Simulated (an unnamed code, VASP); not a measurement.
## MgTe (F-43m): VASP beside the unnamed code

Aim: how closely do two programs agree when they are given the same cell, functional and k mesh? The cell is taken from a series of runs on this material, whose earlier steps may have relaxed, scaled, displaced or heated it; both programs get it as it stands.

Main program and level: unnamed code; plane waves, with VASP 6.6.1 beside it; PBEsol.

The structure was built from a prototype and need not be the compound's stable phase.

## (1) Set-up

It takes space group F-43m (No. 216, cubic). Conventional cell: a = 6.439 Å, b = 6.439 Å, c = 6.439 Å, α = 90.00°, β = 90.00°, γ = 90.00°. Nearest to Mg lie 4 Te at 2.79 Å. Te has 4 Mg at 2.79 Å nearest. Farther neighbours and most contacts between anions are not listed.

## (2) the unnamed code: relaxation of cell and atoms, PBEsol

The unnamed code runs on its default PAW (the set named soft_2) files.

The relaxed volume is the usual yardstick between codes: in a stiff, nearly cubic crystal its relative difference is about their pressure difference at one cell divided by the bulk modulus.

input.yaml

```yaml
crystal:
  lattice:
    - [0.0, 3.2194046, 3.2194046]
    - [3.2194046, 0.0, 3.2194046]
    - [3.2194046, 3.2194046, 0.0]
  atoms:
    - { symbol: Mg, position: [0.0, 0.0, 0.0] }
    - { symbol: Te, position: [0.25, 0.25, 0.25] }
basis:
  ecutwfc: 420
  xc_grid: 2
hamiltonian:
  xc: pbesol
kpoints:
  mp_grid: { grid: [8, 8, 8] }
scf:
  occupations: { method: fixed }
  max_iter: 100
relax:
  f_tol: 0.005
  max_steps: 60
  cell: {}
output:
  forces: true
  stress: true
checkpoint:
  write: "../cell.run"
  compress: false
  write_wavefunctions: false
  write_every: 100000
```

Launch:

```bash
dft run input.yaml --threads 4 --pin off --max-ram 6594MiB --backend cpu --events-out ev --progress --plain --runs-dir out
```

Numbers of over 12 decimals in the logs are rounded to 6 here.

Output:

```text
Engine: dft, aarch64-unknown-linux-gnu
Pseudopotentials: kind: paw
Pseudopotential: Mg, paw, valence charge 10, recommended cutoff 420 eV (normal), Mg.paw
Pseudopotential: Te, paw, valence charge 16, recommended cutoff 420 eV (normal), Te.paw
Functional definition: PBEsol
  exchange = pbesol_x
  correlation = pbesol_c
Crystal: 2 atoms, lattice volume = 66.735 Å³
Basis set: ecut = 420 eV, 1291 PW (Γ), exchange–correlation on 64×64×64 points (8 copies of the dense FFT grid, shifted against one another)
Bands: 17, of which v1, the nominal top of the filled ones, is band 13 counted from 1 (12 counted from 0)
Symmetry: 24 space group operations
Space group: F-43m (ITA 216), of the structure as read, at distance tolerance 4.1e-5 Å
k-points: 29 of 512 (time reversal used)
Non-local potential: Mg, projectors of the file, l = 0: 3, l = 1: 2, l = 2: 1
Non-local potential: Te, projectors of the file, l = 0: 2, l = 1: 2, l = 2: 2, l = 3: 2
PAW form: soft (Blöchl's): semilocal exchange-correlation on the pseudo side does not see the compensation charge
PAW frozen core: Mg, regenerated for the run's functional, and the local potential with it (the file was generated under x = pbe(κ = 0.804, μ = 0.219515), c = pbe(β = 0.066725))
PAW frozen core: Te, regenerated for the run's functional, and the local potential with it (the file was generated under x = pbe(κ = 0.804, μ = 0.219515), c = pbe(β = 0.066725))
PAW one-centre angular grid: Mg, 110 points (default); XC on 64 Gauss nodes
PAW one-centre angular grid: Te, 590 points (default); XC on 64 Gauss nodes
Initial density: superposition of atomic densities (neutral atoms: chi_scale 0, normalization atom), corrected by the library's trained network
Initial wavefunctions: pseudopotential atomic-orbital guess
Functional: x = pbesol(κ = 0.804, μ = 0.123457), c = pbesol(β = 0.046)
SCF iter   1: F=—  HF=-8815.216226 eV  |F-HF|=—  |Δ(HF+E_count)|=         —  Δρ=2.07e-3  dr2=3.74e-3  ethr=1.77e-3  ⟨swp⟩=5.0  Hψ=2230  notcnv=0  defer=51
preconditioner: auto → none  [insulator: Δε(μ)=2.344 eV  Ē_g=9.133 eV  n_scr=14 (ndim 8)  ℏωp=12.9 eV  f_vac=0.109  ε∞_Penn≈3.0]
SCF iter   2: F=—  HF=-8815.213713 eV  |F-HF|=—  |Δ(HF+E_count)|=   2.51e-3  Δρ=9.29e-4  dr2=4.10e-4  ethr=1.44e-5  ⟨swp⟩=2.2  Hψ=1050  notcnv=0  defer=53
SCF iter   3: F=—  HF=-8815.213737 eV  |F-HF|=—  |Δ(HF+E_count)|=   2.45e-5  Δρ=2.23e-4  dr2=2.31e-5  ethr=1.58e-6  ⟨swp⟩=2.0  Hψ=933  notcnv=0  defer=53
SCF iter   4: F=—  HF=-8815.213737 eV  |F-HF|=—  |Δ(HF+E_count)|=   8.40e-8  Δρ=6.91e-5  dr2=2.13e-6  ethr=8.90e-8  ⟨swp⟩=2.4  Hψ=839  notcnv=0  defer=47
iter 5 did not close the SCF: its close was put off for the readings that it lacked (scf_convergence_deferred on its scf_iter line)
SCF iter   5: F=-8815.213739 eV  HF=-8815.213739 eV  |F-HF|=3.52e-9  |Δ(HF+E_count)|=   1.36e-6  Δρ=4.14e-6  dr2=6.09e-9  ethr=8.21e-9  ⟨swp⟩=2.0  Hψ=604  notcnv=0  defer=49
SCF iter   6: F=-8815.213739 eV  HF=-8815.213739 eV  |F-HF|=3.82e-11  |Δ(HF+E_count)|=   4.89e-9  Δρ=5.39e-7  dr2=1.02e-10  ethr=2.34e-11  ⟨swp⟩=2.2  Hψ=1688  notcnv=0
SCF 1 converged in 6 iterations: F = -8815.213739 eV  dr2 = 1.02e-10
  greatest PAW one-centre occupation: 1.000 electrons in one spin orbital (limit 2), on the Mg atom at site 0 (counted from 0), in its partial waves of l = 0
relax step   1: F+E_penalty+E_count = -8815.21373863 eV  Δ(F+E_penalty+E_count) = +0.000e0 eV  max|allowed force component| = 7.351e-17 eV/Å  Δτ_max = 0.0000 Å  P = -0.001 GPa  Ω = 66.735 Å³  (6 SCF iters, dr2 threshold 1.00e-7 eV, accepted)
Initial density: handed on by an earlier stage of this run
Initial wavefunctions: pseudopotential atomic-orbital guess (no wavefunctions were taken with the density)
iter 1 solved again at ethr=1.55e-7 eV; its pass at ethr=3.10e-3 eV (dr2=4.04e-5 eV) is discarded
SCF iter   1: F=—  HF=-8815.213740 eV  |F-HF|=—  |Δ(HF+E_count)|=         —  Δρ=1.04e-6  dr2=1.02e-9  ethr=1.55e-7  ⟨swp⟩=3.0  Hψ=3609  notcnv=0  defer=52
eigensolver tolerance schedule: the retry pair's looser diagonalisation over-reported the residual by 39472.02 of it (diagonalisation noise at an unbounded share of the residual, at the tolerance the schedule requests for it); recorded, not acted on — ethr = c·dr2/N_el stays at c = 1.0e-1
preconditioner: auto → none  [insulator: Δε(μ)=2.348 eV  Ē_g=9.146 eV  n_scr=14 (ndim 8)  ℏωp=12.9 eV  f_vac=0.096  ε∞_Penn≈3.0]
SCF iter   2: F=—  HF=-8815.213739 eV  |F-HF|=—  |Δ(HF+E_count)|=   1.74e-6  Δρ=8.98e-7  dr2=7.87e-10  ethr=3.93e-12  ⟨swp⟩=3.9  Hψ=1266  notcnv=0  defer=40
SCF iter   3: F=—  HF=-8815.213739 eV  |F-HF|=—  |Δ(HF+E_count)|=  2.98e-10  Δρ=4.79e-7  dr2=1.68e-10  ethr=3.03e-12  ⟨swp⟩=2.6  Hψ=678  notcnv=0  defer=40
SCF iter   4: F=-8815.213739 eV  HF=-8815.213739 eV  |F-HF|=9.09e-12  |Δ(HF+E_count)|=  6.00e-11  Δρ=1.17e-7  dr2=1.51e-11  ethr=1.00e-12  ⟨swp⟩=5.0  Hψ=2570  notcnv=0
SCF 2 converged in 4 iterations: F = -8815.213739 eV  dr2 = 1.51e-11
relax step   2: F+E_penalty+E_count = -8815.21373863 eV  Δ(F+E_penalty+E_count) = -4.729e-11 eV  max|allowed force component| = 8.247e-17 eV/Å  Δτ_max = 0.0000 Å  P = -0.001 GPa  Ω = 66.735 Å³  stress off target by 1.24e-3 GPa  SCF on the basis re-selected at this cell (its energy is not comparable with the rows above)  (4 SCF iters)
basis re-selected at this cell: Δ(F+E_penalty+E_count) = -4.729e-11 eV, ΔP = +0.000 GPa vs the last step (what re-selecting the basis moved, of the pressure what is left beyond the Pulay correction that the steps carried, after the strain that the cell walked since its last selection, with what the two solves' SCF thresholds leave and, on support functions, any second-order correction that the steps lacked; it is no  [...]
SCF converged after 4 iterations
Free energy (F): -8815.213739 eV
Harris-Foulkes:  -8815.213739 eV  (|F-HF|=9.09e-12)
Internal energy: -8815.213739 eV  (E = F + TS)
E sigma→0 (E₀):  -8815.213739 eV
Fermi energy:    4.312919 eV
--- Per-component energies (eV) ---
  E_band       = -665.898583
  E_kinetic    = 256.844771
  E_local      = -3299.371837  (includes V_loc(G=0)·N_el)
  E_nonlocal   = -211.014914
  E_hartree    = 1568.886352
  E_xc         = -152.000938
  E_vxc        = -141.358510  (∫ρ·V_xc dr)
  E_paw        = -4866.916245  (= ΣΔE_a)
  E_vpaw       = -408.770585  (= ΣTr[D̂ρ^β])
  E_aug_tail   = -0.000197  (compensation charges beyond the density's cutoff)
  E_ewald      = -2112.074408
  E_core_change = 0.433677  (= ΣΔE_core)
  E_smearing   = -0.000000  (= −TS)
  E_closure    = -0.000000  (closes the sum)
  Σ components = -8815.213739   (vs F -8815.213739, Δ=0.00e0)
--- Forces (eV/Å), atoms counted from 1 ---
  atom   1  Mg     0.00000000    -0.00000000    -0.00000000
  atom   2  Te     0.00000000    -0.00000000    -0.00000000
  max |Σ_I F_I| component: 1.68e-16 eV/Å
--- Stress (GPa, compression-positive) ---
       -0.001244      -0.000000      -0.000000
        0.000000      -0.001244       0.000000
       -0.000000       0.000000      -0.001244
  P = ⅓ Tr σ = -0.0012 GPa (-0.012 kbar)
--- Relaxed structure (1 steps of the walk, 1 accepted, 1 SCFs on fresh bases) ---
  F+E_penalty+E_count = -8815.21373863 eV   max|allowed force component| = 8.247e-17 eV/Å   (the final SCF, on the basis selected at the relaxed cell)
  cell:  # Å, volume = 66.7355 Å³
    - [0.0, 3.2194046, 3.2194046]
    - [3.2194046, 0.0, 3.2194046]
    - [3.2194046, 3.2194046, 0.0]
  atoms:
    - { symbol: Mg, position: [0.0, 0.0, 0.0] }
    - { symbol: Te, position: [0.250000, 0.250000, 0.250000] }
```

Run time: 5.6 s. Hardware: 4 threads of Arm Neoverse N1, shared host.

In the SCF lines HF is the Harris–Foulkes energy and dr2 the Hartree energy of the density residual, in eV; the loop may stop once dr2 is under the threshold and the program's other checks hold. Hψ counts applications of the Hamiltonian.

## (3) VASP: relaxation of cell and atoms, PBEsol

The same cell, functional and mesh now go to VASP, with its own data sets.

Lines of VASP's logs that name or quote its potential files are left out.

INCAR

```
SYSTEM = MgTe
PREC = Accurate ; ENCUT = 600
EDIFF = 1E-7 ; ISMEAR = 0
SIGMA = 0.01 ; LREAL = .FALSE.
LASPH = .TRUE. ; NELM = 60
ALGO = Normal ; ISIF = 3
LWAVE = .FALSE. ; LCHARG = .FALSE.
GGA = PS ; IBRION = 2
NSW = 80 ; EDIFFG = -0.005
```

POSCAR

```
MgTe
1.0
    0.0000000000      3.2194046000      3.2194046000
    3.2194046000      0.0000000000      3.2194046000
    3.2194046000      3.2194046000      0.0000000000
Mg Te
1 1
Direct
    0.0000000000      0.0000000000      0.0000000000
    0.2500000000      0.2500000000      0.2500000000
```

KPOINTS

```
Automatic mesh
0
G
  8 8 8
  0 0 0
```

The projector-augmented-wave data sets are Mg and Te (PBE family, release 64).

Launch:

```bash
mpirun -np 1 vasp_std > vasp.out
```

Output:

```text
[banner, memory and clock lines left out]
POSCAR found type information on POSCAR MgTe
 POSCAR found :  2 types and       2 ions
|                                                                             |
|                                                                             |
|     You enforced a specific xc type in the INCAR file but a different       |
|     [... a line on the potential file left out ...]
|     I HOPE YOU KNOW WHAT YOU ARE DOING!                                     |
|                                                                             |

 LDA part: xc-table for (Slater+PW92), standard interpolation
 POSCAR, INCAR and KPOINTS ok, starting setup
 FFT: planning ... GRIDC
 FFT: planning ... GRID_SOFT
 FFT: planning ... GRID
 WAVECAR not read
 entering main loop
N       E                     dE             d eps       ncg     rms          rms(c)
DAV:   1     0.253705470084E+02    0.25371E+02   -0.32960E+03   464   0.840E+02
DAV:   2    -0.591702556360E+01   -0.31288E+02   -0.30207E+02   576   0.910E+01
DAV:   3    -0.709662960288E+01   -0.11796E+01   -0.11796E+01   576   0.239E+01
DAV:   4    -0.710829485622E+01   -0.11665E-01   -0.11665E-01   712   0.286E+00
DAV:   5    -0.710834771218E+01   -0.52856E-04   -0.52856E-04   616   0.135E-01    0.273E+00
DAV:   6    -0.692579287021E+01    0.18255E+00   -0.35717E-01   520   0.255E+00    0.179E+00
DAV:   7    -0.689226205428E+01    0.33531E-01   -0.20606E-01   544   0.204E+00    0.917E-01
DAV:   8    -0.689307682704E+01   -0.81477E-03   -0.78323E-03   512   0.561E-01    0.160E-01
DAV:   9    -0.689301401814E+01    0.62809E-04   -0.30148E-04   680   0.112E-01    0.592E-02
DAV:  10    -0.689308198095E+01   -0.67963E-04   -0.10943E-04   520   0.670E-02    0.274E-02
DAV:  11    -0.689307874948E+01    0.32315E-05   -0.11767E-05   576   0.154E-02    0.456E-03
DAV:  12    -0.689307942918E+01   -0.67970E-06   -0.19040E-06   528   0.810E-03    0.269E-03
DAV:  13    -0.689307945255E+01   -0.23370E-07   -0.19092E-07   616   0.219E-03
   1 F= -.68930795E+01 E0= -.68930795E+01  d E =-.689308E+01
       N       E                     dE             d eps       ncg     rms          rms(c)
DAV:   1    -0.689310696400E+01   -0.27535E-04   -0.41577E-04   504   0.977E-02    0.200E-02
DAV:   2    -0.689308952723E+01    0.17437E-04   -0.40778E-05   480   0.332E-02    0.104E-02
DAV:   3    -0.689308529757E+01    0.42297E-05   -0.18218E-05   520   0.191E-02    0.486E-03
DAV:   4    -0.689308512447E+01    0.17310E-06   -0.27650E-07   536   0.414E-03    0.457E-03
DAV:   5    -0.689308494585E+01    0.17862E-06   -0.10175E-07   296   0.201E-03    0.597E-04
DAV:   6    -0.689308493755E+01    0.82963E-08   -0.20012E-08   256   0.988E-04
   2 F= -.68930849E+01 E0= -.68930849E+01  d E =-.548500E-05
[... lines that VASP prints between these steps are left out, but for these:]
 reached required accuracy - stopping structural energy minimisation
```

Hardware: 1 MPI rank of an x86-64 processor (model not recorded), shared host.

OUTCAR, selected parts (step 3):

```text
 ion  position               nearest neighbor table
   1  0.000  0.000  0.000-   2 2.79   2 2.79   2 2.79   2 2.79
   2  0.250  0.250  0.250-   1 2.79   1 2.79   1 2.79   1 2.79

----------------------------------------------------------------------------------------

  volume of cell :      66.7355

  direct lattice vectors                    reciprocal lattice vectors
     0.000000000  3.219404600  3.219404600    -0.155308221  0.155308221  0.155308221
     3.219404600  0.000000000  3.219404600     0.155308221 -0.155308221  0.155308221
     3.219404600  3.219404600  0.000000000     0.155308221  0.155308221 -0.155308221

 Following reciprocal coordinates:
            Coordinates               Weight
  0.000000  0.000000  0.000000      1.000000
  0.125000  0.000000  0.000000      8.000000
  0.250000  0.000000  0.000000      8.000000
  0.375000  0.000000  0.000000      8.000000
  0.500000  0.000000  0.000000      4.000000
  0.125000  0.125000  0.000000      6.000000
  0.250000  0.125000  0.000000     24.000000
  0.375000  0.125000  0.000000     24.000000
  0.500000  0.125000  0.000000     24.000000
 -0.375000  0.125000  0.000000     24.000000
 -0.250000  0.125000  0.000000     24.000000
 -0.125000  0.125000  0.000000     12.000000
  0.250000  0.250000  0.000000      6.000000
  0.375000  0.250000  0.000000     24.000000
  0.500000  0.250000  0.000000     24.000000
 -0.375000  0.250000  0.000000     24.000000
 -0.250000  0.250000  0.000000     12.000000
  0.375000  0.375000  0.000000      6.000000
  0.500000  0.375000  0.000000     24.000000
 -0.375000  0.375000  0.000000     12.000000
  0.500000  0.500000  0.000000      3.000000
  0.375000  0.250000  0.125000     24.000000
  0.500000  0.250000  0.125000     48.000000
 -0.375000  0.250000  0.125000     24.000000
 [... further k-points ...]
   k-points           NKPTS =     29   k-points in BZ     NKDIM =     29   number of bands    NBANDS=      8
   number of dos      NEDOS =    301   number of ions     NIONS =      2
[...]
2      -0.1679      2.00000
      3       1.6227      2.00000
      4       1.6227      2.00000
      5       5.2556      0.00000
      6       7.6084      0.00000
      7       7.6084      0.00000
      8       7.8975      0.00000

 k-point     4 :       0.3750    0.0000    0.0000
  band No.  band energies     occupation
      1      -7.8946      2.00000
      2      -1.0858      2.00000
      3       1.4820      2.00000
      4       1.4820      2.00000
      5       5.1078      0.00000
      6       7.4309      0.00000
      7       7.4309      0.00000
      8       8.8931      0.00000

 k-point     5 :       0.5000    0.0000    0.0000
  band No.  band energies     occupation
      1      -7.7916      2.00000
      2      -1.4291      2.00000
      3       1.4281      2.00000
      4       1.4281      2.00000
      5       5.0200      0.00000
      6       7.3189      0.00000
      7       7.3189      0.00000
      8       9.0475      0.00000

 k-point     6 :       0.1250    0.1250    0.0000
  band No.  band energies     occupation
      1      -8.2931      2.00000
      2       1.0498      2.00000
      3       1.6228      2.00000
      4       1.6228      2.00000
      5       5.1609      0.00000
      6       6.7223      0.00000
      7       7.7501      0.00000
      8       7.7501      0.00000

 [... further k-points ...]

------------------------ aborting loop because EDIFF is reached ----------------------------------------

  FORCE on cell =-STRESS in cart. coord.  units (eV):
  Direction    XX          YY          ZZ          XY          YZ          ZX
  --------------------------------------------------------------------------------------
  augment   -26.14869   -26.14869   -26.14869    -0.00000    -0.00000    -0.00000
  -------------------------------------------------------------------------------------
  Total       -0.0008558     -0.0008558     -0.0008558      0.0000000      0.0000000      0.0000000
  in kB       -0.0205267     -0.0205267     -0.0205267      0.0000000      0.0000000      0.0000000
  external PRESSURE =      -0.0205267 kB  Pullay stress =       0.0000000 kB

 VOLUME and BASIS-vectors are now :
 -----------------------------------------------------------------------------
  energy-cutoff  :      600.00
  volume of cell :       66.80
      direct lattice vectors                 reciprocal lattice vectors
    -0.000000000  3.220429220  3.220429220    -0.155258807  0.155258807  0.155258807
     3.220429220  0.000000000  3.220429220     0.155258807 -0.155258807  0.155258807
     3.220429220  3.220429220  0.000000000     0.155258807  0.155258807 -0.155258807

 POSITION                                       TOTAL-FORCE (eV/Angst)
 -----------------------------------------------------------------------------------
     -0.00000      3.22043      3.22043        -0.000000     -0.000000     -0.000000
      1.61021      1.61021      1.61021         0.000000      0.000000      0.000000
 -----------------------------------------------------------------------------------
    total drift:                                0.000000      0.000000      0.000000

  FREE ENERGIE OF THE ION-ELECTRON SYSTEM (eV)
  ---------------------------------------------------
  free  energy   TOTEN  =        -6.8930849376 eV

  energy  without entropy=       -6.8930849376  energy(sigma->0) =       -6.89308494

 reached required accuracy - stopping structural energy minimisation

[... 18 further parts left out ...]
```

## (4) Differences

Known differences besides the potentials themselves: fixed occupations in the unnamed code, narrow Gaussian smearing in VASP; the data sets hold 26 valence electrons in the unnamed code (on its default PAW (the set named soft_2) files) and 8 in VASP; the cutoff is 420 eV in the unnamed code and 600 eV in VASP; the unnamed code makes its cores anew for this functional, VASP keeps those of its PBE data sets; the unnamed code adds a Pulay correction to the stress that steers its cell, VASP none. Total energies have different zeros and are not compared.

Both answers:

| quantity | unnamed code | VASP | difference |
| --- | --- | --- | --- |
| volume (Å³) | 66.74 | 66.80 | -0.10 % |
| edge a after relaxation, in the typed setting (Å) | 4.553 | 4.554 | -0.03 % |

## (5) Results

```
difference in volume (relaxation of cell and atoms, PBEsol) : -0.095 %
```

In words: The difference in volume is -0.095 % (relaxation of cell and atoms, PBEsol), within the 1.2 % picked in this series as the mark of a large difference, as far as the stopping tolerances let one tell. The data sets hold unlike numbers of valence electrons (26 in the unnamed code and 8 in VASP), so part of the differences may come from the potentials. Such differences can come from data sets, numerical settings and the points named under the comparisons, not from the functional's error against experiment.

[Lines on the potential files, build, host, timing and source positions are cut from VASP's logs without a mark.]

[Logs are printed without paths, hosts, clocks, repeated set-up lines and the standing remarks that a program may print on its own settings, such as how far it seeks lower states.]

[Hosts, paths, dates, database ids (printed as entryN), source tags and the programs' standing remarks are cut or masked in the printed files.]

[VASP runs that did not converge can be left out without a line of their own.]
